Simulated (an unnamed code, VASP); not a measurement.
## Cross-check of GeCl2 between VASP and the unnamed code

Wanted: the spread between two codes on one cell, functional and k mesh. The cell is taken from a series of runs on this material, whose earlier steps may have relaxed, scaled, displaced or heated it; both programs get it as it stands.

Main program and level: unnamed code; plane waves, with VASP 6.6.1 beside it; LDA.

## (1) Set-up

The cell holds 3 atoms: 1 Ge and 2 Cl. Cell: a = 3.850 Å, b = 3.850 Å, c = 20.000 Å, α = 90.0°, β = 90.0°, γ = 120.0°. Vacuum lies along c.

## (2) the unnamed code: single point, LDA, pair 1

The unnamed code runs on its default PAW (the set named soft_2) files.

With cell and atoms fixed, the geometry can't cause a difference; cores, projectors, grids and the points listed under the comparison can.

input.yaml

```yaml
crystal:
  lattice:
    - [3.85, 0.0, 0.0]
    - [-1.925, 3.3342, 0.0]
    - [0.0, 0.0, 20.0]
  atoms:
    - { symbol: Ge, position: [0.0, 0.0, 0.5] }
    - { symbol: Cl, position: [0.333333, 0.666667, 0.5675] }
    - { symbol: Cl, position: [0.666667, 0.333333, 0.4325] }
  periodic: [true, true, false]
kpoints:
  mp_grid: { grid: [6, 6, 1] }
hamiltonian:
  xc: lda
scf:
  occupations: { method: gaussian, width: 0.1 }
output:
  forces: true
  stress: true
  eigenvalues: true
```

The run is started by

```
> dft run input.yaml --threads 8 --pin off --max-ram 14336MiB --backend cpu --events-out ev --progress --plain --runs-dir out
```

Numbers of over 12 decimals in the logs are rounded to 6 here.

The log of the run:

```text
Warning: crystal.periodic: the lattice vector that does not repeat stood 0.000° off the slab's normal, 20.000 Å along it as the deck builds it. The run solves the slab on a vector along the normal, 29.200 Å long, with every atom where it was (on the deck's vector they left 17.30 Å outside them, and the widest stretch free of ions among them is 1.35 Å). A fractional position that the run reports is one of the run's ce [...]
Warning: the atoms were moved onto the symmetric positions of the space group found under crystal.symmetry.tolerance 1.0e-5 (fractional; no operation is sought that the atoms, as they stand in a round, miss by more than twice it, and no atom is moved by as much as it), and the run uses the moved positions. Before a round's move an operation carried an atom to 3.85e-6 Å from where it should land, the largest such dist [...]
crystal.periodic: the lattice vector that does not repeat stood 0.000° off the slab's normal, 20.000 Å along it as the deck builds it. The run solves the slab on a vector along the normal, 29.200 Å long, with every atom where it was (on the deck's vector they left 17.30 Å outside them, and the widest stretch free of ions among them is 1.35 Å). A fractional position that the run reports is one of the run's cell, which [...]
Engine: dft, aarch64-unknown-linux-gnu
Pseudopotentials: kind: paw
Pseudopotential: Ge, paw, valence charge 14, recommended cutoff 420 eV (normal), Ge.paw
Pseudopotential: Cl, paw, valence charge 7, recommended cutoff 420 eV (normal), Cl.paw
Functional definition: SPW92
  exchange = slater_x
  correlation = pw_c
Crystal: 3 atoms, lattice volume = 374.831 Å³
Basis set: ecut = 420 eV, 7333 PW (Γ)
Bands: 18, of which v1, the nominal top of the filled ones, is band 14 counted from 1 (13 counted from 0)
Symmetry: 12 space group operations
Space group: P-3m1 (ITA 164), of the structure as read, at distance tolerance 7.2e-5 Å
k-points: 7 of 36
Non-local potential: Ge, projectors of the file, l = 0: 2, l = 1: 2, l = 2: 3, l = 3: 1
Non-local potential: Cl, projectors of the file, l = 0: 2, l = 1: 2, l = 2: 2
PAW form: soft (Blöchl's): semilocal exchange-correlation on the pseudo side does not see the compensation charge
PAW frozen core: Ge, regenerated for the run's functional, and the local potential with it (the file was generated under x = pbe(κ = 0.804, μ = 0.219515), c = pbe(β = 0.066725))
PAW frozen core: Cl, regenerated for the run's functional, and the local potential with it (the file was generated under x = pbe(κ = 0.804, μ = 0.219515), c = pbe(β = 0.066725))
PAW one-centre angular grid: Ge, 590 points (default); XC on 64 Gauss nodes
PAW one-centre angular grid: Cl, 110 points (default); XC on 64 Gauss nodes
Initial density: superposition of atomic densities (neutral atoms: chi_scale 0, normalization atom), corrected by the library's trained network
Initial wavefunctions: pseudopotential atomic-orbital guess
Functional: x = slater, c = lda
SCF iter   1: F=—  HF=-6305.922362 eV  |F-HF|=—  |Δ(HF+E_count)|=         —  Δρ=2.66e-3  dr2=3.45e-2  ethr=1.77e-3  ⟨swp⟩=10.9  Hψ=905  notcnv=0
preconditioner: auto → none  [insulator: Δε(μ)=1.948 eV  Ē_g=10.712 eV  σ=0.100 eV  W_gap=1.00  n_scr=16 (ndim 8)  ℏωp=8.1 eV  f_vac=0.783  D(μ)=0.00/eV (n_scr^D=0)  ε∞_Penn≈1.6]
SCF iter   2: F=—  HF=-6305.913695 eV  |F-HF|=—  |Δ(HF+E_count)|=   8.67e-3  Δρ=1.32e-3  dr2=6.08e-3  ethr=1.23e-4  ⟨swp⟩=3.1  Hψ=303  notcnv=0
SCF iter   3: F=—  HF=-6305.912266 eV  |F-HF|=—  |Δ(HF+E_count)|=   1.43e-3  Δρ=6.34e-4  dr2=8.11e-4  ethr=2.17e-5  ⟨swp⟩=2.4  Hψ=194  notcnv=0
SCF iter   4: F=—  HF=-6305.912347 eV  |F-HF|=—  |Δ(HF+E_count)|=   8.15e-5  Δρ=1.70e-4  dr2=1.14e-4  ethr=2.89e-6  ⟨swp⟩=2.6  Hψ=243  notcnv=0
SCF iter   5: F=—  HF=-6305.912337 eV  |F-HF|=—  |Δ(HF+E_count)|=   1.02e-5  Δρ=3.91e-5  dr2=2.92e-6  ethr=4.07e-7  ⟨swp⟩=3.3  Hψ=256  notcnv=0
SCF iter   6: F=—  HF=-6305.912318 eV  |F-HF|=—  |Δ(HF+E_count)|=   1.95e-5  Δρ=1.66e-5  dr2=5.08e-7  ethr=1.04e-8  ⟨swp⟩=2.0  Hψ=224  notcnv=0
SCF iter   7: F=—  HF=-6305.912317 eV  |F-HF|=—  |Δ(HF+E_count)|=   3.56e-7  Δρ=7.53e-6  dr2=1.10e-7  ethr=3.57e-10  ⟨swp⟩=10.6  Hψ=767  notcnv=0
SCF iter   8: F=-6305.912317 eV  HF=-6305.912317 eV  |F-HF|=2.28e-8  |Δ(HF+E_count)|=   2.39e-8  Δρ=1.80e-6  dr2=7.07e-9  ethr=3.57e-10  ⟨swp⟩=7.0  Hψ=555  notcnv=0
SCF 1 converged in 8 iterations: F = -6305.912317 eV  dr2 = 7.07e-9
  greatest PAW one-centre occupation: 0.999 electrons in one spin orbital (limit 2), on the Ge atom at site 0 (counted from 0), in its partial waves of l = 2
SCF converged after 8 iterations
Free energy (F): -6305.912317 eV
Harris-Foulkes:  -6305.912317 eV  (|F-HF|=2.28e-8)
Internal energy: -6305.912317 eV  (E = F + TS)
E sigma→0 (E₀):  -6305.912317 eV
Fermi energy:    -5.618954 eV
--- Per-component energies (eV) ---
  E_band       = -531.795105
  E_kinetic    = 431.683243
  E_local      = -36460.828545  (includes V_loc(G=0)·N_el)
  E_nonlocal   = 475.084458
  E_hartree    = 17813.368273
  E_xc         = -286.461666
  E_vxc        = -306.960917  (∫ρ·V_xc dr)
  E_paw        = -3183.137118  (= ΣΔE_a)
  E_vpaw       = -297.506681  (= ΣTr[D̂ρ^β])
  E_aug_tail   = 0.000502  (compensation charges beyond the density's cutoff)
  E_ewald      = 14902.089225
  E_core_change = 2.289310  (= ΣΔE_core)
  E_smearing   = -0.000000  (= −TS)
  E_closure    = -0.000000  (closes the sum)
  Σ components = -6305.912317   (vs F -6305.912317, Δ=0.00e0)
--- Forces (eV/Å), atoms counted from 1 ---
  atom   1  Ge    -0.00000000     0.00000000     0.00000000
  atom   2  Cl     0.00000000    -0.00000000     0.43546375
  atom   3  Cl    -0.00000000     0.00000000    -0.43546375
  max |Σ_I F_I| component: 1.85e-17 eV/Å
--- 2D stress c σ (N/m, compression-positive) ---
        0.781347       0.000000       0.000000
        0.000000       0.781347       0.000000
        0.000000       0.000000       0.000000
  P = ½ c Tr σ = 0.7813 N/m
--- Band table (eV; the first three rows and the last of 7) ---
  k-point 0: bands = [... 10 lower, -9.0455, -9.0455, -8.7424, -7.6766, -4.6103, -2.9629, -2.9629, -0.5088]
  k-point 1: bands = [... 10 lower, -9.4048, -8.8297, -8.7092, -7.0851, -3.9161, -2.8815, -2.5818, -0.1525]
  k-point 2: bands = [... 10 lower, -9.7442, -8.8501, -8.7582, -7.1214, -3.4388, -1.9560, -1.6626, 0.2290]
  k-point 6: bands = [... 10 lower, -10.4977, -8.8495, -8.8495, -6.6310, -1.7883, -1.7883, -1.6745, 1.2306]
```

The job ended after 0.67 s (8 threads of Arm Neoverse V2, shared host).

Reading the cycles: dr2 is the Hartree energy of the density residual (eV), the measure of convergence; HF is the Harris–Foulkes estimate of the energy, which meets the free energy F at convergence.

## (3) VASP: single point, LDA, pair 1

The same cell, functional (in two slightly different forms), mesh and smearing now go to VASP, with its own data sets.

Lines of VASP's logs that name or quote its potential files are left out.

INCAR

```
SYSTEM = GeCl2
PREC = Accurate
ENCUT = 410
EDIFF = 1E-06
NELM = 120
ISMEAR = 0
SIGMA = 0.1
LREAL = .FALSE.
ALGO = Normal
GGA = PW92
NBANDS = 20
LORBIT = 11
LWAVE = .FALSE.
LCHARG = .FALSE.
ISIF = 2
LDIPOL = .TRUE.
IDIPOL = 3
DIPOL = 0.5 0.5 0.5
LVHAR = .TRUE.
LASPH = .TRUE.
GGA_COMPAT = .FALSE.
EFERMI = MIDGAP
NELMDL = -8
KPAR = 2
```

POSCAR

```
GeCl2
1.0
    3.8500000000      0.0000000000      0.0000000000
   -1.9250000000      3.3342000000      0.0000000000
    0.0000000000      0.0000000000     20.0000000000
Ge Cl
1 2
Direct
    0.0000000000      0.0000000000      0.5000000000
    0.3333333333      0.6666666667      0.5675000000
    0.6666666667      0.3333333333      0.4325000000
```

KPOINTS

```
Automatic mesh
0
Gamma
6 6 1
0 0 0
```

Potentials, in the order of the species: Ge_d and Cl (LDA family, release 64).

The run is started by

```
> mpirun -np 2 vasp_std
```

The log of the run:

```text
[banner, memory and clock lines left out]
running    2 mpi-ranks, on    1 nodes
 distrk:  each k-point on    1 cores,    2 groups
 distr:  one band on    1 cores,    1 groups

 POSCAR found type information on POSCAR GeCl
 POSCAR found :  2 types and       3 ions
|                                                                             |
|               ----> ADVICE to this user running VASP <----                  |
|                                                                             |
|     You enforced a specific xc type in the INCAR file but a different       |
|     [... a line on the potential file left out ...]
|     I HOPE YOU KNOW WHAT YOU ARE DOING!                                     |
|                                                                             |

 LDA part: xc-table for (Slater(with rela. corr.)+PW92), standard interpolation
 POSCAR, INCAR and KPOINTS ok, starting setup
 FFT: planning ... GRIDC
 FFT: planning ... GRID_SOFT
 FFT: planning ... GRID
 WAVECAR not read
 entering main loop
       N       E                     dE             d eps       ncg     rms          rms(c)
DAV:   1     0.212037794721E+03    0.21204E+03   -0.11318E+04   304   0.120E+03
DAV:   2     0.181459906516E+02   -0.19389E+03   -0.18872E+03   388   0.251E+02
DAV:   3    -0.108507205938E+02   -0.28997E+02   -0.28790E+02   348   0.113E+02
DAV:   4    -0.120406466828E+02   -0.11899E+01   -0.11867E+01   348   0.300E+01
DAV:   5    -0.120927461954E+02   -0.52100E-01   -0.52096E-01   436   0.603E+00
DAV:   6    -0.120933661255E+02   -0.61993E-03   -0.61993E-03   424   0.522E-01
DAV:   7    -0.120933931418E+02   -0.27016E-04   -0.27017E-04   428   0.945E-02
DAV:   8    -0.120933946916E+02   -0.15497E-05   -0.15497E-05   420   0.201E-02    0.659E+00
DAV:   9    -0.118086535911E+02    0.28474E+00   -0.77445E-01   380   0.582E+00    0.405E+00
DAV:  10    -0.117993101843E+02    0.93434E-02   -0.18256E-01   328   0.225E+00    0.994E-01
DAV:  11    -0.117957190647E+02    0.35911E-02   -0.31969E-02   368   0.142E+00    0.156E-01
DAV:  12    -0.117956798837E+02    0.39181E-04   -0.16549E-03   300   0.310E-01    0.643E-02
DAV:  13    -0.117957123819E+02   -0.32498E-04   -0.16622E-04   400   0.827E-02    0.305E-02
DAV:  14    -0.117957567726E+02   -0.44391E-04   -0.92537E-06   320   0.216E-02    0.110E-02
DAV:  15    -0.117957844584E+02   -0.27686E-04   -0.51937E-06   292   0.156E-02    0.390E-03
DAV:  16    -0.117958283374E+02   -0.43879E-04   -0.53581E-06   284   0.156E-02    0.293E-03
DAV:  17    -0.117958524262E+02   -0.24089E-04   -0.21868E-06   304   0.587E-03    0.422E-03
DAV:  18    -0.117958653197E+02   -0.12893E-04   -0.82636E-07   296   0.673E-03    0.997E-04
DAV:  19    -0.117958727716E+02   -0.74519E-05   -0.58150E-07   300   0.390E-03    0.129E-03
DAV:  20    -0.117958748289E+02   -0.20573E-05   -0.92285E-08   248   0.225E-03    0.270E-04
DAV:  21    -0.117958756252E+02   -0.79631E-06   -0.38264E-08   232   0.121E-03
   1 F= -.11795876E+02 E0= -.11795876E+02  d E =-.321570E-46
```

From OUTCAR (step 3):

```text
ion  position               nearest neighbor table
   1  0.000  0.000  0.500-   2 2.60   3 2.60   3 2.60   2 2.60   3 2.60   2 2.60
   2  0.333  0.667  0.568-   1 2.60   1 2.60   1 2.60
   3  0.667  0.333  0.432-   1 2.60   1 2.60   1 2.60

  LATTYP: Found a hexagonal cell.
 ALAT       =     3.8500000000
 C/A-ratio  =     5.1948051948

 Subroutine GETGRP returns: Found 12 space group operations
 (whereof 12 operations were pure point group operations)

The static configuration has the point symmetry D_3d.

 Found      7 irreducible k-points:

   k-points           NKPTS =      7   k-points in BZ     NKDIM =      7   number of bands    NBANDS=     20

   dimension x,y,z NGX =    28 NGY =   28 NGZ =  140
   dimension x,y,z NGXF=    56 NGYF=   56 NGZF=  280

   ENCUT  =  410.0 eV  30.13 Ry    5.49 a.u.   6.36  6.36 33.02*2*pi/ulx,y,z

   NELECT =      28.0000    total number of electrons

 k-points in reciprocal lattice and weights: Automatic mesh
   0.00000000  0.00000000  0.00000000       0.028
   0.16666667  0.00000000  0.00000000       0.167
   0.33333333  0.00000000  0.00000000       0.167
   0.50000000  0.00000000  0.00000000       0.083
   0.16666667  0.16666667  0.00000000       0.167
   0.33333333  0.16666667  0.00000000       0.333
   0.33333333  0.33333333  0.00000000       0.056

 dipolmoment           0.000000      0.000000     -0.000000 electrons x Angstroem

 average (electrostatic) potential at core
       1 -83.6478       2-103.0944       3-103.0944

 E-fermi :  -3.1754

 k-point     1 :       0.0000    0.0000    0.0000
  band No.  band energies     occupation
    ...
     10      -6.6894      2.00000
     11      -6.6116      2.00000
     12      -6.6116      2.00000
     13      -6.3098      2.00000
     14      -5.2280      2.00000
     15      -2.1669      0.00000
     16      -0.5127      0.00000
     17      -0.5127      0.00000
     18       1.9210      0.00000
     19       2.0888      0.00000
    ...

 k-point     2 :       0.1667    0.0000    0.0000
  band No.  band energies     occupation
    ...
     10      -7.2037      2.00000
     11      -6.9708      2.00000
     12      -6.3956      2.00000
     13      -6.2768      2.00000
     14      -4.6377      2.00000
     15      -1.4719      0.00000
     16      -0.4334      0.00000
     17      -0.1310      0.00000
     18       2.3076      0.00000
     19       2.4205      0.00000
    ...

 k-point     3 :       0.3333    0.0000    0.0000
  band No.  band energies     occupation
    ...
     10      -7.7244      2.00000
     11      -7.3115      2.00000
     12      -6.4162      2.00000
     13      -6.3257      2.00000
     14      -4.6745      2.00000
     15      -0.9922      0.00000
     16       0.4962      0.00000
     17       0.7855      0.00000
     18       2.7174      0.00000
     19       3.1278      0.00000
    ...

  Total        0.5738794      0.5738801      1.1113299      0.0000000     -0.0000000      0.0000000
  in kB        3.5813670      3.5813717      6.9353949      0.0000000     -0.0000000      0.0000000
  external PRESSURE =       4.6993778 kB  Pullay stress =       0.0000000 kB

  energy-cutoff  :      410.00
  volume of cell :      256.73
      direct lattice vectors                 reciprocal lattice vectors
     3.850000000  0.000000000  0.000000000     0.259740260  0.149961010  0.000000000
    -1.925000000  3.334200000  0.000000000     0.000000000  0.299922020  0.000000000
     0.000000000  0.000000000 20.000000000     0.000000000  0.000000000  0.050000000

 POSITION                                       TOTAL-FORCE (eV/Angst)
 -----------------------------------------------------------------------------------
      0.00000      0.00000     10.00000        -0.000000      0.000000      0.000000
     -0.00000      2.22280     11.35000         0.000000     -0.000000      0.445178
      1.92500      1.11140      8.65000        -0.000000      0.000000     -0.445178
 -----------------------------------------------------------------------------------
    total drift:                                0.000000     -0.000000      0.000000

  FREE ENERGIE OF THE ION-ELECTRON SYSTEM (eV)
  ---------------------------------------------------
  free  energy   TOTEN  =       -11.7958756252 eV

  energy  without entropy=      -11.7958756252  energy(sigma->0) =      -11.79587563

 vacuum level on the upper side and lower side of the slab         2.432         2.432

 total charge
# of ion       s       p       d       tot
------------------------------------------
    1        1.454   0.573  10.046  12.073
    2        1.605   3.471   0.000   5.076
    3        1.605   3.471   0.000   5.076
--------------------------------------------------
tot          4.663   7.515  10.046  22.225

[... 3 further parts left out ...]
```

The run ends at a pressure of 0.47 GPa, with forces up to 0.45 eV/Å.

## (4) Side by side

Known differences besides the potentials themselves: the unnamed code cuts the interaction across the vacuum, VASP repeats the sheet with a dipole correction (LDIPOL); the cutoff is 420 eV in the unnamed code and 410 eV in VASP; VASP's log shows a relativistic correction to its local exchange, the unnamed code's none. Total energies have different zeros and are not compared.

Both answers:

| quantity | unnamed code | VASP | difference |
| --- | --- | --- | --- |
| gap on the k mesh (eV) | 2.021 | 2.017 | +0.004 |

Forces (eV/Å; atoms numbered as in POSCAR):

| atom | unnamed code x, y, z | VASP x, y, z |
| --- | --- | --- |
| Ge1 | 0.000, 0.000, 0.000 | 0.000, 0.000, 0.000 |
| Cl2 | 0.000, 0.000, 0.435 | 0.000, 0.000, 0.445 |
| Cl3 | 0.000, 0.000, -0.435 | 0.000, 0.000, -0.445 |

The forces differ by 4.6 meV/Å r.m.s., which is 2.2 % of the r.m.s. force of 0.210 eV/Å (both taken over all components). A gap on the mesh is an upper bound, since the band edges may lie between its points. Where the cell holds vacuum, a pressure given here is an average over it and none of the material.

## (5) VASP: single point, LDA, pair 2

A single point takes one fixed geometry, so differences don't come from the geometry; what else differs is listed under the comparison. This pair takes another cell of the material, with 9 atoms against 3 for the pair before.

Changes to INCAR since step 3:

```diff
@@ -6,3 +6,3 @@
 ISMEAR = 0
-SIGMA = 0.1
+SIGMA = 0.02
 LREAL = .FALSE.
@@ -10,3 +10,3 @@
 GGA = PW92
-NBANDS = 20
+NBANDS = 52
 LORBIT = 11
@@ -17,3 +17,3 @@
 IDIPOL = 3
-DIPOL = 0.5 0.5 0.5
+DIPOL = 0.5 0.5 0.658
 LVHAR = .TRUE.
```

POSCAR

```
GeCl2
1.0
   -5.6856898185     -3.2826345472      0.0000000000
   -5.6856898184      3.2826345472      0.0000000000
    0.0000000000      0.0000000000    -29.2000000000
Ge Cl
3 6
Direct
    0.6666671163      0.6666664418      0.6590937351
    0.3333337830      0.3333331085      0.6575342748
    0.0000004497      0.9999997752      0.6559748144
    0.2946407998      0.0193462668      0.6072784845
    0.0193469413      0.6860129334      0.6072784845
    0.6860136080      0.2946401253      0.6072784845
    0.3720267662      0.6473199502      0.7077900650
    0.9806539580      0.3720260918      0.7077900650
    0.6473206247      0.9806532836      0.7077900650
```

KPOINTS is that of step 3.

The run is started by

```
> mpirun -np 2 vasp_std
```

The log of the run:

```text
[banner, memory and clock lines left out]
running    2 mpi-ranks, on    1 nodes
[...]
[... a notice as in an earlier step ...]

 LDA part: xc-table for (Slater(with rela. corr.)+PW92), standard interpolation
 POSCAR, INCAR and KPOINTS ok, starting setup
[...]
entering main loop
       N       E                     dE             d eps       ncg     rms          rms(c)
DAV:   1     0.717010804334E+03    0.71701E+03   -0.31008E+04   968   0.122E+03
DAV:   2     0.113299476380E+03   -0.60371E+03   -0.58589E+03  1232   0.264E+02
DAV:   3    -0.277102412515E+02   -0.14101E+03   -0.13986E+03  1028   0.141E+02
DAV:   4    -0.362292429378E+02   -0.85190E+01   -0.84371E+01  1112   0.448E+01
[...]
DAV:  21    -0.355694265390E+02   -0.74414E-05   -0.44019E-07   636   0.242E-03    0.718E-04
DAV:  22    -0.355694286192E+02   -0.20802E-05   -0.14442E-07   620   0.178E-03    0.511E-04
DAV:  23    -0.355694295690E+02   -0.94987E-06   -0.73052E-08   580   0.126E-03
   1 F= -.35569430E+02 E0= -.35569430E+02  d E =0.000000E+00
```

OUTCAR, selected parts (step 5):

```text
  Total        1.1602250      1.1602250      0.3174834     -0.0000000     -0.0000000      0.0000000
  in kB        1.7054315      1.7054315      0.4666734     -0.0000000     -0.0000000      0.0000000
  external PRESSURE =       1.2925121 kB  Pullay stress =       0.0000000 kB

 POSITION                                       TOTAL-FORCE (eV/Angst)
 -----------------------------------------------------------------------------------
     -7.58092     -0.00000    -19.24554         0.000000     -0.000000      0.142232
     -3.79046     -0.00000    -19.20000         0.000000     -0.000000      0.000000
     -5.68569      3.28263    -19.15446         0.000000     -0.000000     -0.142232
     -1.78523     -0.90369    -17.73253        -0.117278      0.078457      0.068479
     -4.01046      2.18842    -17.73253        -0.009307     -0.140794      0.068479
     -5.57569     -1.28474    -17.73253         0.126585      0.062337      0.068479
     -5.79569      0.90369    -20.66747         0.117278     -0.078457     -0.068479
     -7.69092     -1.99790    -20.66747        -0.126585     -0.062337     -0.068479
     -9.25615      1.09421    -20.66747         0.009307      0.140794     -0.068479
 -----------------------------------------------------------------------------------
    total drift:                                0.009279      0.016071     -0.001662

  FREE ENERGIE OF THE ION-ELECTRON SYSTEM (eV)
  ---------------------------------------------------
  free  energy   TOTEN  =       -35.5694295690 eV

  energy  without entropy=      -35.5694295690  energy(sigma->0) =      -35.56942957

[... 3 further parts left out ...]
[key lines of the parts left out:]
E-fermi :  -3.8454
```

The run ends at a pressure of 0.13 GPa, with forces up to 0.16 eV/Å.

(Continued in part 2 of 2.)

[Lines on the potential files, build, host, timing and source positions are cut from VASP's logs without a mark.]

[Logs are printed without paths, hosts, clocks, repeated set-up lines and the standing remarks that a program may print on its own settings, such as how far it seeks lower states.]

[Hosts, paths, dates, database ids (printed as entryN), source tags and the programs' standing remarks are cut or masked in the printed files.]

[VASP runs that did not converge can be left out without a line of their own.]
